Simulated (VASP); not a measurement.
# Tm2MgC2 (P4/mmm) in VASP: a series of runs, part 2 of 2

VASP 6.6.1. The steps go on from the part before.

## (4) Relaxation of cell and atoms, PBE

This run uses another cell than the first one, of 19.55 Å³/atom.

File INCAR:

```
PREC = Accurate
ENCUT = 600
EDIFF = 1E-7
ISMEAR = 0
SIGMA = 0.2
LREAL = F
LASPH = T
NELM = 200
ALGO = Normal
ISIF = 3
LWAVE = F
LCHARG = F
GGA = PE
IBRION = 2
NSW = 36
EDIFFG = -0.08
GGA_COMPAT = F
NELMIN = 4
LMAXMIX = 6
```

File KPOINTS:

```
Automatic mesh
0
Gamma
  4 4 3
```

File POSCAR:

```
Tm2MgC2
1.0
    4.0146567100      0.0000000000      0.0000000000
    0.0000000000      4.0146567100      0.0000000000
    0.0000000000      0.0000000000      6.0644693600
Tm Mg C
2 1 2
Direct
    0.0000000000      0.0000000000      0.0000000000
    0.0000000000      0.0000000000      0.5000000000
    0.5000000000      0.5000000000      0.0000000000
    0.0000000000      0.5000000000      0.5000000000
    0.5000000000      0.0000000000      0.5000000000
```

Potentials or basis: VASP PAW PBE potentials, release 64 (Tm_3, Mg, C), 4f in core.

On the command line:

```bash
$ cat potpaw_PBE.64/Tm_3/POTCAR potpaw_PBE.64/Mg/POTCAR potpaw_PBE.64/C/POTCAR > POTCAR
$ mpirun -np 1 vasp_std > vasp.out
```

OUTCAR:

```text
PREC = Accurate
   ENCUT = 600
   EDIFF = 1E-7
   ISMEAR = 0
   LREAL = F
   LASPH = T
   NELM = 200
   ISIF = 3
   GGA = PE
   IBRION = 2
   NSW = 36
   EDIFFG = -0.08
   NELMIN = 4

 ion  position               nearest neighbor table
   1  0.000  0.000  0.000-   3 2.84   3 2.84   3 2.84   3 2.84   2 3.03   2 3.03
   2  0.000  0.000  0.500-   4 2.01   5 2.01   4 2.01   5 2.01   1 3.03   1 3.03
   3  0.500  0.500  0.000-   1 2.84   1 2.84   1 2.84   1 2.84
   4  0.000  0.500  0.500-   2 2.01   2 2.01
   5  0.500  0.000  0.500-   2 2.01   2 2.01

  LATTYP: Found a simple tetragonal cell.
 ALAT       =     4.0146567100
 C/A-ratio  =     1.5105822983

  Lattice vectors:

 A1 = (   4.0146567100,   0.0000000000,   0.0000000000)
 A2 = (   0.0000000000,   4.0146567100,   0.0000000000)
 A3 = (   0.0000000000,   0.0000000000,   6.0644693600)

Analysis of symmetry for initial positions (statically):
=====================================================================
 Subroutine PRICEL returns:
 Original cell was already a primitive cell.

 Routine SETGRP: Setting up the symmetry group for a
 simple tetragonal supercell.

 Subroutine GETGRP returns: Found 16 space group operations
 (whereof 16 operations were pure point group operations)
 out of a pool of 16 trial point group operations.

The static configuration has the point symmetry D_4h.

Analysis of symmetry for dynamics (positions and initial velocities):
=====================================================================
 Subroutine PRICEL returns:
 Original cell was already a primitive cell.

 Routine SETGRP: Setting up the symmetry group for a
 simple tetragonal supercell.

 Subroutine GETGRP returns: Found 16 space group operations
 (whereof 16 operations were pure point group operations)
 out of a pool of 16 trial point group operations.

The dynamic configuration has the point symmetry D_4h.

 Subroutine INISYM returns: Found 16 space group operations
 (whereof 16 operations are pure point group operations),
 and found     1 'primitive' translations

----------------------------------------------------------------------------------------

                                     Primitive cell

  volume of cell :      97.7439

  direct lattice vectors                    reciprocal lattice vectors
     4.014656710  0.000000000  0.000000000     0.249087300  0.000000000  0.000000000
     0.000000000  4.014656710  0.000000000     0.000000000  0.249087300  0.000000000
     0.000000000  0.000000000  6.064469360     0.000000000  0.000000000  0.164894889

  length of vectors
     4.014656710  4.014656710  6.064469360     0.249087300  0.249087300  0.164894889

  position of ions in fractional coordinates (direct lattice)
     0.000000000  0.000000000  0.000000000
     0.000000000  0.000000000  0.500000000
     0.500000000  0.500000000  0.000000000
     0.000000000  0.500000000  0.500000000
     0.500000000  0.000000000  0.500000000

  ion indices of the primitive-cell ions
   primitive index   ion index
                 1           1
                 2           2
                 3           3
                 4           4
                 5           5

----------------------------------------------------------------------------------------

 KPOINTS: Automatic mesh

Automatic generation of k-mesh.
 Grid dimensions read from file:
 generate k-points for:    4    4    3

 Generating k-lattice:

  Cartesian coordinates                     Fractional coordinates (reciprocal lattice)
     0.062271825  0.000000000  0.000000000     0.250000000  0.000000000  0.000000000
     0.000000000  0.062271825  0.000000000     0.000000000  0.250000000  0.000000000
     0.000000000  0.000000000  0.054964963     0.000000000  0.000000000  0.333333333

  Length of vectors
     0.062271825  0.062271825  0.054964963

  Shift w.r.t. Gamma in fractional coordinates (k-lattice)
     0.000000000  0.000000000  0.000000000

 Subroutine IBZKPT returns following result:
 ===========================================

 Found     12 irreducible k-points:

 Following reciprocal coordinates:
            Coordinates               Weight
  0.000000  0.000000  0.000000      1.000000
  0.250000  0.000000  0.000000      4.000000
  0.500000  0.000000  0.000000      2.000000
  0.250000  0.250000  0.000000      4.000000
  0.500000  0.250000  0.000000      4.000000
  0.500000  0.500000  0.000000      1.000000
  0.000000  0.000000  0.333333      2.000000
  0.250000  0.000000  0.333333      8.000000
  0.500000  0.000000  0.333333      4.000000
  0.250000  0.250000  0.333333      8.000000
  0.500000  0.250000  0.333333      8.000000
  0.500000  0.500000  0.333333      2.000000
   k-points           NKPTS =     12   k-points in BZ     NKDIM =     12   number of bands    NBANDS=     18
   number of dos      NEDOS =    301   number of ions     NIONS =      5
   total plane-waves  NPLWV =  49152
   dimension x,y,z NGX =    32 NGY =   32 NGZ =   48
   dimension x,y,z NGXF=    64 NGYF=   64 NGZF=   96
   ions per type =               2   1   2
   NGX,Y,Z   is equivalent  to a cutoff of  13.25, 13.25, 13.16 a.u.
   NGXF,Y,Z  is equivalent  to a cutoff of  26.50, 26.50, 26.32 a.u.
 SYSTEM =  unknown system
   PREC   = accura    normal or accurate (medium, high low for compatibility)
   ISTART =      0    job   : 0-new  1-cont  2-samecut
   ICHARG =      2    charge: 1-file 2-atom 10-const
   ISPIN  =      1    spin polarized calculation?
   LNONCOLLINEAR =      F non collinear calculations
   LSORBIT =      F    spin-orbit coupling
   LASPH  =      T    aspherical Exc in radial PAW
   ENCUT  =  600.0 eV  44.10 Ry    6.64 a.u.   8.02  8.02 12.11*2*pi/ulx,y,z
   NELM   =    200;   NELMIN=  4; NELMDL= -5     # of ELM steps
   EDIFF  = 0.1E-06   stopping-criterion for ELM
   LREAL  =      F    real-space projection
   EDIFFG = -.8E-01   stopping-criterion for IOM
   NSW    =     36    number of steps for IOM
   IBRION =      2    ionic relax: 0-MD 1-quasi-New 2-CG
   NFREE  =      1    steps in history (QN), initial steepest desc. (CG)
   ISIF   =      3    stress and relaxation
   ISYM   =      2    0-nonsym 1-usesym 2-fastsym
   POTIM  = 0.5000    time-step for ionic-motion
   TEBEG  =    0.0;   TEEND  =   0.0 temperature during run
   PSTRESS=    0.0 pullay stress
   NELECT =      28.0000    total number of electrons
   NUPDOWN=      -1.0000    fix difference up-down
   EMIN   =  10.00;   EMAX   =-10.00  energy-range for DOS
   EFERMI =   0.00;   METHOD = LEGACY
   ISMEAR =     0;   SIGMA  =   0.20  broadening in eV -4-tet -1-fermi 0-gaus
   EFERMI_NEDOS =   21; number of points for ismear=-14 and -15
   IALGO  =     38    algorithm
   IMIX   =      4    mixing-type and parameters
     AMIX     =   0.40;   BMIX     =  1.00
     AMIX_MAG =   1.60;   BMIX_MAG =  1.00
  volume/ion in A,a.u.               =      19.55       131.92
  Fermi-wavevector in a.u.,A,eV,Ry     =   1.079189  2.039372 15.846019  1.164650
  Thomas-Fermi vector in A             =   2.215148
   LORBIT       =      0    0 simple, 1 ext, 2 COOP (PROOUT), +10 PAW based schemes
   GGA     = PE    functional components
   LHFCALC =     F    Hartree Fock is set to
   AEXX    =    0.0000 exact exchange contribution
   IVDW    =     0    specifies the selected vdW correction
   LEPSILON=     F    determine dielectric tensor
   LRPA    =     F    only Hartree local field effects (RPA)
 conjugate gradient relaxation of ions
 non-spin polarized calculation
 Gauss-broadening in eV      SIGMA  =   0.20
  energy-cutoff  :      600.00
  volume of cell :       97.74
 maximum number of plane-waves:      3288
   NGX = 17   NGY = 17   NGZ = 25

--------------------------------------- Ionic step        1  -------------------------------------------

 number of electron      27.9999997 magnetization

 Free energy of the ion-electron system (eV)
  ---------------------------------------------------
  ext. energy  EPLUGINS =         0.00000000
  ---------------------------------------------------
  free energy    TOTEN  =       -16.94326220 eV

  energy without entropy =      -16.84265535  energy(sigma->0) =      -16.89295878

------------------------ aborting loop because EDIFF is reached ----------------------------------------

  FORCE on cell =-STRESS in cart. coord.  units (eV):
  Direction    XX          YY          ZZ          XY          YZ          ZX
  --------------------------------------------------------------------------------------
  -------------------------------------------------------------------------------------
  Total       18.7854671     18.7854671     -1.6762616      0.0000000      0.0000000      0.0000000
  in kB      307.9235784    307.9235784    -27.4765835      0.0000000      0.0000000      0.0000000
  external PRESSURE =     196.1235244 kB  Pullay stress =       0.0000000 kB
[... 180 lines left out ...]
  energy  without entropy=      -19.2040978749  energy(sigma->0) =      -19.25273906

--------------------------------------- Ionic step        6  -------------------------------------------

 number of electron      28.0000002 magnetization

 Free energy of the ion-electron system (eV)
  ---------------------------------------------------
  ext. energy  EPLUGINS =         0.00000000
  ---------------------------------------------------
  free energy    TOTEN  =       -19.31859606 eV

  energy without entropy =      -19.23117468  energy(sigma->0) =      -19.27488537

 E-fermi :   1.4360     XC(G=0):  -8.9792

 val. band max:        1.4158762581   @ k =   0.2500   0.2500   0.3333
 cond. band min:       1.5568522340   @ k =   0.5000   0.2500   0.3333
 fundamental gap:      0.1409759758
 Fermi energy:         1.4359845574

 k-point     1 :       0.0000    0.0000    0.0000
  band No.  band energies     occupation
      1     -25.2378      2.00000
      2     -24.8736      2.00000
      3     -24.8736      2.00000
      4     -22.2092      2.00000
      5     -21.8555      2.00000
      6     -21.8555      2.00000
[... 10 lines left out ...]
     17       2.0732      0.00001
     18       3.2666      0.00000
[... 261 lines left out ...]
  FREE ENERGIE OF THE ION-ELECTRON SYSTEM (eV)
  ---------------------------------------------------
  free  energy   TOTEN  =       -19.3185960628 eV

  energy  without entropy=      -19.2311746817  energy(sigma->0) =      -19.27488537

 reached required accuracy - stopping structural energy minimisation
```

Run time: 2.2 min. Hardware: 1 thread of Intel Xeon Platinum 8259CL at 2.50GHz (Skylake/Cascade Lake), shared host; peak memory 0.25 GiB.

Results:

```
Free energy                           : -19.3186 eV
Relaxed volume                        : 23.81 Å³/atom
Relaxed cell                          : a = 4.547 Å, b = 4.547 Å, c = 5.758 Å, α = 90.00°, β = 90.00°, γ = 90.00°
Space group after relaxing (to 0.1 Å) : P4/mmm (No. 123)
Energy gained by relaxing             : 475.1 meV/atom
Ionic steps                           : 6
Pressure after relaxing               : 0.0 GPa
Band gap on the k mesh                : zero (bands 14 and 15 overlap by 1.24 eV)
```

Step by step:
```csv
step,energy change (eV),largest force (eV/Å),pressure (GPa),volume (Å³)
1,0.0000,0.0000,19.61,97.74
2,-2.1512,0.0000,-4.19,134.18
3,-2.3395,0.0000,-0.80,124.47
4,-2.3392,0.0000,-0.55,123.90
5,-2.3581,0.0000,-0.37,122.15
6,-2.3753,0.0000,0.04,119.04
```

Final structure:
```
Tm Mg C
1.0
     4.54667    0.00000    0.00000
     0.00000    4.54667    0.00000
     0.00000    0.00000    5.75826
Tm Mg C
2 1 2
Direct
  0.00000 0.00000 0.00000
  0.00000 0.00000 0.50000
  0.50000 0.50000 0.00000
  0.00000 0.50000 0.50000
  0.50000 0.00000 0.50000
```

Caveat: the k points lie up to 0.36 Å⁻¹ apart in the final cell, too coarse for converged energies and pressures of a metal; the electronic state changed during the relaxation; the volume moved by over 15 % at a fixed basis, so the end points are rough; spin-orbit coupling is left out, which moves the levels of the heavy elements; the 4f electrons are frozen in the core, so they carry no moment and show no levels.

## (5) Relaxation of cell and atoms, PBE

This run uses another cell than the first one, of 19.81 Å³/atom.

File INCAR:

```
SYSTEM = Tm2MgC2
PREC = Accurate
ENCUT = 600
EDIFF = 1E-7
ISMEAR = 0
SIGMA = 0.2
LREAL = .FALSE.
LASPH = .TRUE.
NELM = 200
ALGO = Normal
ISIF = 3
LWAVE = .FALSE.
LCHARG = .FALSE.
GGA = PE
IBRION = 2
NSW = 36
EDIFFG = -0.08
GGA_COMPAT = .FALSE.
NELMIN = 4
LMAXMIX = 6
```

File KPOINTS:

```
Automatic mesh
0
G
  4 4 3
  0 0 0
```

File POSCAR:

```
Tm2MgC2
1.0
    4.1800384800      0.0000000000      0.0000000000
    0.0000000000      4.1800384800      0.0000000000
    0.0000000000      0.0000000000      5.6700991300
Tm Mg C
2 1 2
Direct
    0.0000000000      0.5000000000      0.5000000000
    0.5000000000      0.0000000000      0.5000000000
    0.0000000000      0.0000000000      0.0000000000
    0.5000000000      0.5000000000      0.2399999900
    0.5000000000      0.5000000000      0.7600000100
```

Potentials or basis: VASP PAW PBE potentials, release 64 (Tm_3, Mg, C), 4f in core.

On the command line:

```bash
$ cat potpaw_PBE.64/Tm_3/POTCAR potpaw_PBE.64/Mg/POTCAR potpaw_PBE.64/C/POTCAR > POTCAR
$ mpirun -np 1 vasp_std > vasp.out
```

OUTCAR:

```text
SYSTEM = Tm2MgC2
   PREC = Accurate
   ENCUT = 600
   EDIFF = 1E-7
   ISMEAR = 0
   LREAL = .FALSE.
   LASPH = .TRUE.
   NELM = 200
   ISIF = 3
   GGA = PE
   IBRION = 2
   NSW = 36
   EDIFFG = -0.08
   NELMIN = 4

 ion  position               nearest neighbor table
   1  0.000  0.500  0.500-   4 2.56   5 2.56   4 2.56   5 2.56   2 2.96   2 2.96   2 2.96   2 2.96
                             3 3.52   3 3.52   3 3.52   3 3.52
   2  0.500  0.000  0.500-   4 2.56   5 2.56   4 2.56   5 2.56   1 2.96   1 2.96   1 2.96   1 2.96
                             3 3.52   3 3.52   3 3.52   3 3.52
   3  0.000  0.000  0.000-   1 3.52   2 3.52   1 3.52   2 3.52   1 3.52   1 3.52   2 3.52   2 3.52

   4  0.500  0.500  0.240-   1 2.56   2 2.56   2 2.56   1 2.56
   5  0.500  0.500  0.760-   1 2.56   2 2.56   2 2.56   1 2.56

  LATTYP: Found a simple tetragonal cell.
 ALAT       =     4.1800384800
 C/A-ratio  =     1.3564705581

  Lattice vectors:

[... 544 lines left out ...]
     17       5.1758      0.00000
     18       5.5787      0.00000

[... ionic steps 4 to 17 ...]

--------------------------------------- Ionic step       18  -------------------------------------------

 number of electron      28.0000004 magnetization

------------------------ aborting loop because EDIFF is reached ----------------------------------------
[... 73 lines left out ...]
--------------------------------------- Ionic step       20  -------------------------------------------

 number of electron      28.0000002 magnetization

 Free energy of the ion-electron system (eV)
  ---------------------------------------------------
  ext. energy  EPLUGINS =         0.00000000
  ---------------------------------------------------
  free energy    TOTEN  =       -26.77456897 eV

  energy without entropy =      -26.74931592  energy(sigma->0) =      -26.76194245

 E-fermi :   2.3733     XC(G=0):  -9.1182

 val. band max:        2.2177960839   @ k =   0.5000   0.5000   0.3333
 cond. band min:       2.4952972438   @ k =   0.2500   0.2500   0.0000
 fundamental gap:      0.2775011599
 Fermi energy:         2.3733069483

 k-point     1 :       0.0000    0.0000    0.0000
  band No.  band energies     occupation
      1     -23.2160      2.00000
      2     -23.2160      2.00000
      3     -22.9755      2.00000
      4     -22.8383      2.00000
      5     -22.7004      2.00000
      6     -22.7004      2.00000
[... 273 lines left out ...]
  FREE ENERGIE OF THE ION-ELECTRON SYSTEM (eV)
  ---------------------------------------------------
  free  energy   TOTEN  =       -26.7745689730 eV

  energy  without entropy=      -26.7493159205  energy(sigma->0) =      -26.76194245

 reached required accuracy - stopping structural energy minimisation
```

Run time: 9 min. Hardware: 1 thread of Intel Xeon Platinum 8259CL at 2.50GHz (Skylake/Cascade Lake), shared host; peak memory 0.27 GiB.

What came out:

| Quantity | Value |
| --- | --- |
| Free energy | -26.7746 eV |
| Relaxed volume | 22.03 Å³/atom |
| Relaxed cell | a = 4.634 Å, b = 4.634 Å, c = 5.129 Å, α = 90.00°, β = 90.00°, γ = 90.00° |
| Space group after relaxing (to 0.1 Å) | P4/mmm (No. 123) |
| Pressure after relaxing | 0.1 GPa |
| Largest force after relaxing | 0.069 eV/Å |
| Band gap on the k mesh | zero (bands 14 and 15 overlap by 1.26 eV) |

Forces in eV/Å, atoms in the order of the input:
```
Tm   0.000  0.000  0.000
Tm   0.000  0.000  0.000
Mg   0.000  0.000  0.000
C    0.000  0.000 -0.069
C    0.000  0.000  0.069
```

Final structure:
```
CELL_PARAMETERS angstrom
4.63379 0.00000 0.00000
0.00000 4.63379 0.00000
0.00000 0.00000 5.12900
ATOMIC_POSITIONS crystal
Tm 0.00000 0.50000 0.50000
Tm 0.50000 0.00000 0.50000
Mg 0.00000 0.00000 0.00000
C 0.50000 0.50000 0.36368
C 0.50000 0.50000 0.63632
```

Levels at points of the mesh, in eV from the Fermi level:
| k point | band 11 | band 12 | band 13 | band 14 | band 15 | band 16 | band 17 | band 18 |
| --- | --- | --- | --- | --- | --- | --- | --- | --- |
| (0.00, 0.00, 0.00) | -2.95 | -2.12 | -0.85 | -0.85 | -0.24 | 0.46 | 1.70 | 2.22 |
| (0.50, 0.00, 0.00) | -3.38 | -2.81 | -0.38 | -0.37 | 0.72 | 0.80 | 1.16 | 2.23 |
| (0.50, 0.50, 0.00) | -2.61 | -1.83 | -0.69 | -0.48 | -0.48 | 1.63 | 1.63 | 1.77 |

Caveat: the k points lie up to 0.41 Å⁻¹ apart in the final cell, too coarse for converged energies and pressures of a metal; the electronic state changed during the relaxation; spin-orbit coupling is left out, which moves the levels of the heavy elements; the 4f electrons are frozen in the core, so they carry no moment and show no levels; the relaxation stopped at a loose force limit of 0.08 eV/Å, so its end isn't a converged minimum.

## (6) Summary

```tsv
task	cell	gap on the mesh (eV)	pressure (GPa)	relaxed volume (Å³/atom)	largest force (eV/Å)
single point	a = 4.615, b = 4.615, c = 5.125 Å, 5 atoms, atomic positions A	none	0.6	-	0.08
single point	a = 4.523, b = 4.523, c = 5.684 Å, 5 atoms, atomic positions B	none	0.9	-	-
relaxation of cell and atoms	relaxed from a = 4.015, b = 4.015, c = 6.064 Å, 5 atoms, atomic positions B	none	0.0	23.81	-
relaxation of cell and atoms	relaxed from a = 4.180, b = 4.180, c = 5.670 Å, 5 atoms, atomic positions C	none	0.1	22.03	0.07
```

Alike in all rows: level PBE; potentials or basis VASP PAW PBE potentials, release 64 (Tm_3, Mg, C), 4f in core; no spin polarisation; k mesh 4 × 4 × 3; cutoff (eV) 600; smearing gaussian 0.2 eV.

Caveats: all runs use coarse meshes; spin-orbit coupling is left out, which moves the levels of the heavy elements; the 4f electrons are frozen in the core, so they carry no moment and show no levels; the electronic state changed during the relaxation (at least some runs); the volume moved by over 15 % at a fixed basis, so the end points are rough (at least some runs); the relaxation stopped at a loose force limit of 0.08 eV/Å, so its end isn't a converged minimum (at least some runs).

Total energies depend on the potentials used, so only differences within one code and one set of settings carry meaning.
